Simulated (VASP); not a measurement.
# LuBi (F-43m) in VASP: notebook, part 2 of 2

VASP 6.6.1. Earlier steps stand in the parts before.

## (3) Single point, PBE

The input, INCAR:

```
SYSTEM = LuBi
PREC = Accurate
ENCUT = 600
EDIFF = 1E-6
ISMEAR = 1
SIGMA = 0.2
LREAL = .False.
LASPH = .True.
NELM = 120
ALGO = Normal
ISIF = 2
LWAVE = .False.
LCHARG = .False.
GGA = PE
NBANDS = 27
GGA_COMPAT = .False.
```

The input, KPOINTS:

```
Automatic mesh
0
Gamma
  4 4 4
  0 0 0
```

The input, POSCAR:

```
LuBi
1.0
    0.0000000000      3.4623562563      3.4623562563
    3.4623562563      0.0000000000      3.4623562563
    3.4623562563      3.4623562563      0.0000000000
Lu Bi
1 1
Direct
    0.0000000000      0.0000000000      0.0000000000
    0.2500000000      0.2500000000      0.2500000000
```

Potentials or basis: VASP PAW PBE potentials, release 64 (Lu, Bi_d).

Launch:

```
cat potpaw_PBE.64/Lu/POTCAR potpaw_PBE.64/Bi_d/POTCAR > POTCAR
mpirun -np 1 vasp_std > vasp.out
```

It took 40 s on 1 thread of Intel Xeon 8481C, shared host; peak memory 0.25 GiB.

It converged, with:

```
Free energy            : -8.9073 eV
Pressure               : 0.9 GPa
Band gap on the k mesh : 1.50 eV
```

Levels at points of the mesh, in eV from the valence-band top:
```csv
k point,band 18,band 19,band 20,band 21,band 22,band 23
"(0.00, 0.00, 0.00)",-0.36,-0.36,-0.36,1.83,3.07,3.07
"(0.50, 0.00, 0.00)",-2.15,-0.17,-0.17,2.63,3.27,3.27
"(0.50, 0.50, 0.00)",-2.27,0.00,0.00,1.50,2.38,3.56
```

Caveat: the structure was generated, so it needn't be the stable form of LuBi; spin-orbit coupling is left out, which moves the levels of the heavy elements. A k mesh can miss the band edges.

## (4) Single point, PBE

The input, INCAR:

```
SYSTEM = LuBi
  PREC = Accurate
  ENCUT = 600
  EDIFF = 1E-6
  ISMEAR = -1
  SIGMA = 0.2
  LREAL = .False.
  LASPH = .True.
  NELM = 120
  ALGO = Normal
  ISIF = 2
  LWAVE = .False.
  LCHARG = .False.
  GGA = PE
  NBANDS = 27
  GGA_COMPAT = .False.
```

KPOINTS is that of step 3.

POSCAR is that of step 3.

Potentials or basis: VASP PAW PBE potentials, release 64 (Lu, Bi_d).

Launch:

```
cat potpaw_PBE.64/Lu/POTCAR potpaw_PBE.64/Bi_d/POTCAR > POTCAR
mpirun -np 1 vasp_std > vasp.out
```

OUTCAR:

```text
SYSTEM = LuBi
   PREC = Accurate
   ENCUT = 600
   EDIFF = 1E-6
   ISMEAR = -1
   LREAL = .False.
   LASPH = .True.
   NELM = 120
   ISIF = 2
   GGA = PE

 ion  position               nearest neighbor table
   1  0.000  0.000  0.000-   2 3.00   2 3.00   2 3.00   2 3.00
   2  0.250  0.250  0.250-   1 3.00   1 3.00   1 3.00   1 3.00

  LATTYP: Found a face centered cubic cell.
 ALAT       =     6.9247125126

  Lattice vectors:

[... 406 lines left out ...]

------------------------ aborting loop because EDIFF is reached ----------------------------------------

  FORCE on cell =-STRESS in cart. coord.  units (eV):
  Direction    XX          YY          ZZ          XY          YZ          ZX
  --------------------------------------------------------------------------------------
  -------------------------------------------------------------------------------------
  Total        0.4755593      0.4755593      0.4755593      0.0000000     -0.0000000      0.0000000
  in kB        9.1784638      9.1784638      9.1784638      0.0000000     -0.0000000      0.0000000
  external PRESSURE =       9.1784638 kB  Pullay stress =       0.0000000 kB

 VOLUME and BASIS-vectors are now :
 -----------------------------------------------------------------------------
  energy-cutoff  :      600.00
  volume of cell :       83.01
      direct lattice vectors                 reciprocal lattice vectors
     0.000000000  3.462356256  3.462356256    -0.144410327  0.144410327  0.144410327
     3.462356256  0.000000000  3.462356256     0.144410327 -0.144410327  0.144410327
     3.462356256  3.462356256  0.000000000     0.144410327  0.144410327 -0.144410327

 POSITION                                       TOTAL-FORCE (eV/Angst)
 -----------------------------------------------------------------------------------
      0.00000      0.00000      0.00000         0.000000      0.000000      0.000000
      1.73118      1.73118      1.73118        -0.000000     -0.000000     -0.000000
 -----------------------------------------------------------------------------------
    total drift:                                0.000000      0.000000      0.000000

  FREE ENERGIE OF THE ION-ELECTRON SYSTEM (eV)
  ---------------------------------------------------
  free  energy   TOTEN  =        -8.9221171637 eV

  energy  without entropy=       -8.8930712128  energy(sigma->0) =       -8.90759419
```

OSZICAR:

```text
N       E                     dE             d eps       ncg     rms          rms(c)
DAV:   1     0.326020321399E+03    0.32602E+03   -0.19896E+04   553   0.470E+03
DAV:   2     0.273693015880E+02   -0.29865E+03   -0.29145E+03   432   0.602E+02
DAV:   3    -0.736430124338E+01   -0.34734E+02   -0.34434E+02   497   0.157E+02
DAV:   4    -0.929490679165E+01   -0.19306E+01   -0.19229E+01   677   0.340E+01
DAV:   5    -0.935594517341E+01   -0.61038E-01   -0.60954E-01   650   0.466E+00    0.524E+00
DAV:   6    -0.897702860161E+01    0.37892E+00   -0.70871E-01   645   0.885E+00    0.259E+00
DAV:   7    -0.891650395602E+01    0.60525E-01   -0.32354E-01   613   0.332E+00    0.588E-01
DAV:   8    -0.892081599827E+01   -0.43120E-02   -0.53758E-02   605   0.260E+00    0.244E-01
DAV:   9    -0.892171490455E+01   -0.89891E-03   -0.38782E-03   599   0.776E-01    0.117E-01
DAV:  10    -0.892209608594E+01   -0.38118E-03   -0.12195E-03   623   0.345E-01    0.230E-02
DAV:  11    -0.892210576441E+01   -0.96785E-05   -0.10866E-04   533   0.808E-02    0.110E-02
DAV:  12    -0.892211918294E+01   -0.13419E-04   -0.69225E-05   519   0.660E-02    0.706E-03
DAV:  13    -0.892211703185E+01    0.21511E-05   -0.15439E-05   541   0.431E-02    0.241E-03
DAV:  14    -0.892211716366E+01   -0.13181E-06   -0.24118E-06   385   0.975E-03
   1 F= -.89221172E+01 E0= -.89075942E+01  d E =-.290460E-01
```

It took 25 s on 1 thread of Intel Xeon (Emerald Rapids), shared host; peak memory 0.25 GiB.

Results:

* Free energy: -8.9221 eV
* Pressure: 0.9 GPa
* Band gap on the k mesh: 1.50 eV

Levels at points of the mesh, in eV from the valence-band top:
```
           k point  band 17  band 18  band 19  band 20  band 21  band 22  band 23  band 24
(0.00, 0.00, 0.00)    -4.74    -0.36    -0.36    -0.36     1.83     3.08     3.08     6.70
(0.50, 0.00, 0.00)    -4.75    -2.15    -0.17    -0.17     2.64     3.28     3.28     4.28
(0.50, 0.50, 0.00)    -4.75    -2.27     0.00     0.00     1.50     2.38     3.56     3.77
```

Caveat: the structure was generated, so it needn't be the stable form of LuBi; spin-orbit coupling is left out, which moves the levels of the heavy elements.

## (5) Single point, PBE

The input, INCAR:

```
PREC     = Accurate       # precision mode
ENCUT    = 600            # plane-wave cutoff, eV
EDIFF    = 1E-6           # SCF threshold, eV
ISMEAR   = -1             # smearing method
SIGMA    = 0.05           # smearing width, eV
LREAL    = F              # projectors in reciprocal space
LASPH    = T              # aspherical terms in the spheres
NELM     = 120            # most SCF steps
ALGO     = Normal         # electronic algorithm
ISIF     = 2              # what is computed and relaxed
LWAVE    = F              # write WAVECAR
LCHARG   = T              # write CHGCAR
GGA      = PE             # functional
LELF     = T              # ELF
LVHAR    = T            
NBANDS   = 27             # bands
GGA_COMPAT= F
```

The input, KPOINTS:

```
regular mesh
0
Gamma
  4 4 4
```

POSCAR is that of step 4.

Launch:

```
cat potpaw_PBE.64/Lu/POTCAR potpaw_PBE.64/Bi_d/POTCAR > POTCAR
mpirun -np 1 vasp_std > vasp.out
```

Wall time 28 s (1 thread of Intel Xeon 8481C, shared host); peak memory 0.26 GiB.

It converged, with:

```
Free energy            : -8.9170 eV
Pressure               : 0.9 GPa
Band gap on the k mesh : 1.49 eV
```

Levels at points of the mesh, in eV from the valence-band top:
| k point | band 17 | band 18 | band 19 | band 20 | band 21 | band 22 | band 23 | band 24 |
| --- | --- | --- | --- | --- | --- | --- | --- | --- |
| (0.00, 0.00, 0.00) | -4.75 | -0.36 | -0.36 | -0.36 | 1.83 | 3.07 | 3.07 | 6.69 |
| (0.50, 0.00, 0.00) | -4.76 | -2.15 | -0.17 | -0.17 | 2.63 | 3.27 | 3.27 | 4.28 |
| (0.50, 0.50, 0.00) | -4.76 | -2.28 | 0.00 | 0.00 | 1.49 | 2.37 | 3.55 | 3.77 |

Caveat: the structure was generated, so it needn't be the stable form of LuBi; spin-orbit coupling is left out, which moves the levels of the heavy elements. A k mesh can miss the band edges.

## (6) Overview

```csv
smearing,gap on the mesh (eV),pressure (GPa)
methfessel-paxton 0.2 eV,1.50,0.9
fermi-dirac 0.2 eV,1.50,0.9
fermi-dirac 0.05 eV,1.49,0.9
```

Alike in all rows: task single point; level PBE; potentials or basis VASP PAW PBE potentials, release 64 (Lu, Bi_d); no spin polarisation; cell as given; k mesh 4 × 4 × 4; cutoff (eV) 600.

Caveats: the structure was generated, so it needn't be the stable form of LuBi; spin-orbit coupling is left out, which moves the levels of the heavy elements.

Absolute energies hang on the potentials; compare differences alone.
